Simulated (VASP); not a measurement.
## What spin-orbit coupling changes in MoS2

What does spin-orbit coupling change in MoS2, and what does it cost? All runs use PBE. Left out of this account: 1 further run (self-consistent run: a reference on another mesh). The start is a cell from a database of measured crystal structures.

Calculated with VASP 6.6.1; PBE; plane waves and PAW (Mo_sv, S), in the first sound run; inputs show where later runs differ.

The database entry behind the starting cell differs from later determinations by our own check (about 0.3 % long), so it need not match the best structure at ambient conditions.

## Step 1: Set-up

The structure is hexagonal, space group P6_3/mmc (No. 194). The conventional cell has a = 3.169 Å, b = 3.169 Å, c = 12.324 Å, α = 90.00°, β = 90.00°, γ = 120.00°. Nearest to Mo lie 6 S at 2.41 Å. Nearest to S lie 3 Mo at 2.41 Å. Farther neighbours and most contacts between anions are not listed.

Structure file:

```xyz
6
Lattice="3.1690 0.0000 0.0000 -1.5845 2.7444 0.0000 0.0000 0.0000 12.3240" Properties=species:S:1:pos:R:3 pbc="T T T"
Mo    0.0000    1.8296    3.0810
Mo    1.5845    0.9148    9.2430
S     0.0000    1.8296    7.6779
S     1.5845    0.9148    1.5159
S     0.0000    1.8296   10.8081
S     1.5845    0.9148    4.6461
```

## Step 2: Band structure (PBE)

The mesh alone shows little of the dispersion and can miss band extrema, so KPOINTS_OPT adds a path through the symmetry points after the self-consistent cycle. PBE, the usual starting point, adds the gradient of the density.

INCAR

```
SYSTEM = MoS2
PREC = Accurate
ENCUT = 400
EDIFF = 1E-06
NELM = 100
ISMEAR = -1
SIGMA = 0.05
LREAL = .FALSE.
ALGO = Normal
GGA = PE
NBANDS = 42
LASPH = .TRUE.
LORBIT = 11
LWAVE = .FALSE.
LCHARG = .FALSE.
KPAR = 4
```

POSCAR

```
MoS2
1.0
    3.1690000000      0.0000000000      0.0000000000
   -1.5845000000      2.7444345046      0.0000000000
    0.0000000000      0.0000000000     12.3240000000
Mo S
2 4
Direct
    0.3333333333      0.6666666667      0.2500000000
    0.6666666667      0.3333333333      0.7500000000
    0.3333333333      0.6666666667      0.6230000000
    0.6666666667      0.3333333333      0.1230000000
    0.3333333333      0.6666666667      0.8770000000
    0.6666666667      0.3333333333      0.3770000000
```

KPOINTS

```
Automatic mesh
0
Gamma
8 8 2
0 0 0
```

KPOINTS_OPT

```
Line mode
16
Line-mode
Reciprocal
  0.00000000   0.00000000   0.00000000 GAMMA
  0.50000000   0.00000000   0.00000000 M

  0.50000000   0.00000000   0.00000000 M
  0.33333333   0.33333333   0.00000000 K

  0.33333333   0.33333333   0.00000000 K
  0.00000000   0.00000000   0.00000000 GAMMA

  0.00000000   0.00000000   0.00000000 GAMMA
  0.00000000   0.00000000   0.50000000 A

  0.00000000   0.00000000   0.50000000 A
  0.50000000   0.00000000   0.50000000 L

  0.50000000   0.00000000   0.50000000 L
  0.33333333   0.33333333   0.50000000 H

  0.33333333   0.33333333   0.50000000 H
  0.00000000   0.00000000   0.50000000 A

  0.50000000   0.00000000   0.50000000 L
  0.50000000   0.00000000   0.00000000 M

  0.33333333   0.33333333   0.00000000 K
  0.33333333   0.33333333   0.50000000 H
```

Potentials, in the order of the species: Mo_sv and S (PBE family, release 64).

Launch:

```sh
$ mpirun -np 4 vasp_std
```

The program printed:

```text
[banner, memory and clock lines left out]
running    4 mpi-ranks, on    1 nodes
 distrk:  each k-point on    1 cores,    4 groups
 distr:  one band on    1 cores,    1 groups

 POSCAR found type information on POSCAR MoS
 POSCAR found :  2 types and       6 ions
 LDA part: xc-table for (Slater+PW92), standard interpolation
 POSCAR, INCAR and KPOINTS ok, starting setup
 FFT: planning ... GRIDC
 FFT: planning ... GRID_SOFT
 FFT: planning ... GRID
 WAVECAR not read
 entering main loop
       N       E                     dE             d eps       ncg     rms          rms(c)
DAV:   1     0.368659672285E+03    0.36866E+03   -0.24989E+04  1848   0.956E+02
DAV:   2    -0.292775203864E+02   -0.39794E+03   -0.37992E+03  2026   0.292E+02
DAV:   3    -0.463101577446E+02   -0.17033E+02   -0.16774E+02  2046   0.570E+01
DAV:   4    -0.465599093693E+02   -0.24975E+00   -0.24946E+00  2054   0.719E+00
DAV:   5    -0.465640230007E+02   -0.41136E-02   -0.41124E-02  2076   0.914E-01    0.338E+01
DAV:   6    -0.444070646551E+02    0.21570E+01   -0.91003E+00  1816   0.188E+01    0.123E+01
DAV:   7    -0.439973168664E+02    0.40975E+00   -0.38685E+00  1736   0.124E+01    0.828E+00
DAV:   8    -0.436075418917E+02    0.38977E+00   -0.63396E-01  1778   0.536E+00    0.260E+00
DAV:   9    -0.436132871687E+02   -0.57453E-02   -0.74653E-02  2044   0.115E+00    0.124E+00
DAV:  10    -0.436075740442E+02    0.57131E-02   -0.19444E-02  1842   0.841E-01    0.295E-01
DAV:  11    -0.436077074942E+02   -0.13345E-03   -0.12703E-03  2020   0.160E-01    0.125E-01
DAV:  12    -0.436075713535E+02    0.13614E-03   -0.26459E-04  1876   0.811E-02    0.672E-02
DAV:  13    -0.436075861961E+02   -0.14843E-04   -0.10051E-04  1838   0.426E-02    0.921E-03
DAV:  14    -0.436075881655E+02   -0.19695E-05   -0.71113E-06  1854   0.108E-02    0.938E-03
DAV:  15    -0.436075886680E+02   -0.50250E-06   -0.18477E-06  1590   0.562E-03
   1 F= -.43607589E+02 E0= -.43607587E+02  d E =-.298572E-05
 Start KPOINTS_OPT (optional k-point list driver)
k-point batch [1-20\144]
       N       E                     dE             ncg
DAV:   1    -0.141572681064E+04   -0.20824E+05     1864
DAV:   2    -0.939431754877E+04   -0.79786E+04     2024
DAV:   3    -0.971837700184E+04   -0.32406E+03     2028
DAV:   4    -0.972310043035E+04   -0.47234E+01     2000
DAV:   5    -0.972318064370E+04   -0.80213E-01     2092
DAV:   6    -0.972318258001E+04   -0.19363E-02     2038
DAV:   7    -0.972318263585E+04   -0.55840E-04     2086
DAV:   8    -0.972318263754E+04   -0.16865E-05     1478
DAV:   9    -0.972318263770E+04   -0.16207E-06     1366
[...]
k-point batch [141-144\144]
       N       E                     dE             ncg
DAV:   1     0.296227440877E+05   -0.80710E+04      376
DAV:   2     0.280750993217E+05   -0.15476E+04      392
DAV:   3     0.280133130726E+05   -0.61786E+02      428
DAV:   4     0.280125396645E+05   -0.77341E+00      384
DAV:   5     0.280125276144E+05   -0.12050E-01      416
DAV:   6     0.280125273311E+05   -0.28335E-03      392
DAV:   7     0.280125273240E+05   -0.70693E-05      424
DAV:   8     0.280125273239E+05   -0.15863E-06      264
```

The job ended after 1.9 min (4 MPI ranks of AMD EPYC 7R43, shared host; peak memory 0.94 GiB; 7.7 min of CPU time).

The logs omit lines about the potential files and the build; timing stands in the text.

OUTCAR, selected parts (step 2):

```text
ion  position               nearest neighbor table
   1  0.333  0.667  0.250-   4 2.41   6 2.41   4 2.41   6 2.41   4 2.41   6 2.41
   2  0.667  0.333  0.750-   3 2.41   5 2.41   3 2.41   5 2.41   3 2.41   5 2.41
   3  0.333  0.667  0.623-   2 2.41   2 2.41   2 2.41
   4  0.667  0.333  0.123-   1 2.41   1 2.41   1 2.41
   5  0.333  0.667  0.877-   2 2.41   2 2.41   2 2.41
   6  0.667  0.333  0.377-   1 2.41   1 2.41   1 2.41

  LATTYP: Found a hexagonal cell.
 ALAT       =     3.1690000000
 C/A-ratio  =     3.8889239508

 Subroutine GETGRP returns: Found 24 space group operations
 (whereof 12 operations were pure point group operations)

The static configuration has the point symmetry D_3d.
 The point group associated with its full space group is D_6h.

 Found     20 irreducible k-points:

   k-points           NKPTS =     20   k-points in BZ     NKDIM =     20   number of bands    NBANDS=     42

   dimension x,y,z NGX =    24 NGY =   24 NGZ =   80
   dimension x,y,z NGXF=    48 NGYF=   48 NGZF=  160

   ENCUT  =  400.0 eV  29.40 Ry    5.42 a.u.   5.17  5.17 20.10*2*pi/ulx,y,z

   NELECT =      52.0000    total number of electrons

 k-points in reciprocal lattice and weights: Automatic mesh
   0.00000000  0.00000000  0.00000000       0.008
   0.12500000  0.00000000  0.00000000       0.047
   0.25000000  0.00000000  0.00000000       0.047
   0.37500000 -0.00000000  0.00000000       0.047
   0.50000000  0.00000000  0.00000000       0.023
   0.12500000  0.12500000  0.00000000       0.047
   0.25000000  0.12500000  0.00000000       0.094
   0.37500000  0.12500000  0.00000000       0.094
   0.25000000  0.25000000  0.00000000       0.047
[...]
0.25000000  0.25000000  0.50000000       0.047
   0.37500000  0.25000000  0.50000000       0.047

 average (electrostatic) potential at core
       1 -74.7561       2 -74.7561       3 -84.4712       4 -84.4712       5 -84.4712
       6 -84.4712

 E-fermi :   7.9192

 k-point     1 :       0.0000    0.0000    0.0000
  band No.  band energies     occupation
    ...
     22       5.3693      2.00000
     23       5.3693      2.00000
     24       6.3006      2.00000
     25       6.3484      2.00000
     26       7.4855      1.99966
     27       9.5947      0.00000
     28       9.5947      0.00000
     29       9.6232      0.00000
     30       9.6232      0.00000
     31       9.7586      0.00000
    ...

 k-point     2 :       0.1250    0.0000    0.0000
  band No.  band energies     occupation
    ...
     22       5.0286      2.00000
     23       5.4749      2.00000
     24       6.3508      2.00000
     25       6.4375      2.00000
     26       7.0334      2.00000
     27       9.2777      0.00000
     28       9.3896      0.00000
     29       9.4975      0.00000
     30       9.5397      0.00000
     31       9.6020      0.00000
    ...

 k-point     3 :       0.2500    0.0000    0.0000
  band No.  band energies     occupation
    ...
     22       5.0997      2.00000
     23       5.1861      2.00000
     24       5.8745      2.00000
     25       6.0046      2.00000
     26       6.1285      2.00000
     27       8.7083      0.00000
     28       9.0902      0.00000
     29       9.3007      0.00000
     30       9.5401      0.00000
     31       9.5794      0.00000
    ...

  Total        0.9807466      0.9807466      1.2212082     -0.0000000      0.0000000      0.0000000
  in kB       14.6602243     14.6602243     18.2546490     -0.0000000      0.0000000      0.0000000
  external PRESSURE =      15.8583659 kB  Pullay stress =       0.0000000 kB

  energy-cutoff  :      400.00
  volume of cell :      107.18
      direct lattice vectors                 reciprocal lattice vectors
     3.169000000  0.000000000  0.000000000     0.315556958  0.182186895  0.000000000
    -1.584500000  2.744434505  0.000000000     0.000000000  0.364373789  0.000000000
     0.000000000  0.000000000 12.324000000     0.000000000  0.000000000  0.081142486

 POSITION                                       TOTAL-FORCE (eV/Angst)
 -----------------------------------------------------------------------------------
     -0.00000      1.82962      3.08100        -0.000000     -0.000000      0.000000
      1.58450      0.91481      9.24300         0.000000      0.000000      0.000000
     -0.00000      1.82962      7.67785        -0.000000      0.000000      0.074530
      1.58450      0.91481      1.51585        -0.000000      0.000000      0.074530
     -0.00000      1.82962     10.80815        -0.000000      0.000000     -0.074530
      1.58450      0.91481      4.64615         0.000000      0.000000     -0.074530
 -----------------------------------------------------------------------------------
    total drift:                               -0.000000      0.000000     -0.000000

  FREE ENERGIE OF THE ION-ELECTRON SYSTEM (eV)
  ---------------------------------------------------
  free  energy   TOTEN  =       -43.6075886680 eV

  energy  without entropy=      -43.6075856823  energy(sigma->0) =      -43.60758718

 total charge
# of ion       s       p       d       tot
------------------------------------------
    1        2.291   6.220   3.943  12.454
    2        2.291   6.220   3.943  12.454
    3        1.365   2.337   0.000   3.702
    4        1.365   2.337   0.000   3.702
    5        1.365   2.337   0.000   3.702
    6        1.365   2.337   0.000   3.702
--------------------------------------------------
tot         10.041  21.790   7.887  39.719

[... 3 further parts left out ...]
```

Spin-orbit coupling is off here; it would split degenerate levels.

This step gave:

```
SCF cycles                        : 15
electrons                         : 52
bands                             : 42
irreducible k-points              : 20
symmetry operations               : 24
free energy (TOTEN)               : -43.61 eV
Fermi energy                      : 7.919 eV
pressure                          : 1.586 GPa
metallic                          : no
least gap on mesh and path        : 0.8873 eV
least direct gap on mesh and path : 1.658 eV
valence top at k                  : 0, 0, 0
conduction bottom at k            : 0.1778, 0.1778, 0
least direct gap at k             : 0.3333, 0.3333, 0
```

The electronic bands at the labelled points (eV, zero at the valence-band top; v1 is the highest filled band, c1 the lowest empty one):

```
          point     v4     v3     v2     v1    c1    c2    c3    c4
              Γ  -2.12  -1.18  -1.14   0.00  2.11  2.11  2.14  2.14
0.47 of the way  -2.24  -1.52  -1.39  -1.27  1.24  1.65  1.86  2.03
              M  -1.72  -1.52  -1.39  -1.27  1.61  1.66  2.01  2.27
0.47 of the way  -2.77  -2.34  -1.09  -0.91  1.49  1.61  2.26  2.45
              K  -2.70  -2.70  -0.76  -0.59  1.07  1.07  1.86  2.85
0.47 of the way  -1.81  -1.71  -1.49  -1.46  0.89  1.66  1.76  1.86
              Γ  -2.12  -1.18  -1.14   0.00  2.11  2.11  2.14  2.14
0.53 of the way  -2.12  -1.88  -0.60  -0.07  2.11  2.11  2.13  2.13
              A  -2.14  -2.14  -0.27  -0.27  2.11  2.11  2.11  2.11
0.53 of the way  -2.12  -2.12  -1.45  -1.45  1.58  1.58  1.66  1.66
              L  -1.62  -1.62  -1.32  -1.32  1.63  1.63  2.15  2.15
0.47 of the way  -2.59  -2.59  -0.99  -0.99  1.55  1.55  2.32  2.32
              H  -2.88  -2.88  -0.68  -0.68  1.07  1.07  2.32  2.32
0.53 of the way  -1.70  -1.70  -1.41  -1.41  1.26  1.26  1.81  1.81
              A  -2.14  -2.14  -0.27  -0.27  2.11  2.11  2.11  2.11
      jump to L  -1.62  -1.62  -1.32  -1.32  1.63  1.63  2.15  2.15
0.47 of the way  -1.69  -1.55  -1.37  -1.28  1.62  1.65  2.06  2.24
              M  -1.72  -1.52  -1.39  -1.27  1.61  1.66  2.01  2.27
      jump to K  -2.70  -2.70  -0.76  -0.59  1.07  1.07  1.86  2.85
0.47 of the way  -2.77  -2.77  -0.74  -0.62  1.07  1.07  1.97  2.72
              H  -2.88  -2.88  -0.68  -0.68  1.07  1.07  2.32  2.32
```

Of the projections kept (Mo, S), the largest for each band there; the rest of the weight can lie on other orbitals:

```
point       v4       v3       v2       v1       c1       c2       c3       c4
    Γ  Mo 0.62   S 0.95  Mo 0.86  Mo 0.71  Mo 0.50  Mo 0.50   S 0.52   S 0.52
    M   S 0.84   S 0.83  Mo 0.65  Mo 0.73  Mo 0.97  Mo 0.96  Mo 0.92  Mo 0.90
    K   S 0.66   S 0.66  Mo 0.86  Mo 0.83  Mo 0.92  Mo 0.92  Mo 0.81  Mo 0.80
    Γ  Mo 0.62   S 0.95  Mo 0.86  Mo 0.71  Mo 0.50  Mo 0.50   S 0.52   S 0.52
    A  Mo 0.62  Mo 0.62  Mo 0.65  Mo 0.65   S 0.51   S 0.51   S 0.51   S 0.51
    L   S 0.83   S 0.83  Mo 0.69  Mo 0.69  Mo 0.96  Mo 0.96  Mo 0.91  Mo 0.91
```

Force by atom:

```
atom  x (eV/Å)  y (eV/Å)  z (eV/Å)    size
 Mo1    0.0000    0.0000    0.0000  0.0000
 Mo2    0.0000    0.0000    0.0000  0.0000
  S3    0.0000    0.0000    0.0745  0.0745
  S4    0.0000    0.0000    0.0745  0.0745
  S5    0.0000    0.0000   -0.0745  0.0745
  S6    0.0000    0.0000   -0.0745  0.0745
```

The gap is 0.89 eV, indirect, from Γ to a point between the labelled ones.

[end of part 1 of 4]

[Lines on the potential files, build, host, timing and source positions are cut from VASP's logs without a mark.]

[Logs are printed without paths, hosts, clocks, repeated set-up lines and the standing remarks that a program may print on its own settings, such as how far it seeks lower states.]

[Hosts, paths, dates, database ids (printed as entryN), source tags and the programs' standing remarks are cut or masked in the printed files.]

[A measured line is paired with the nearest computed mode of its activity, which favours agreement.]

[In band tables of VASP the shares of atoms and orbitals are scaled to a sum of 1 inside the atoms' spheres.]
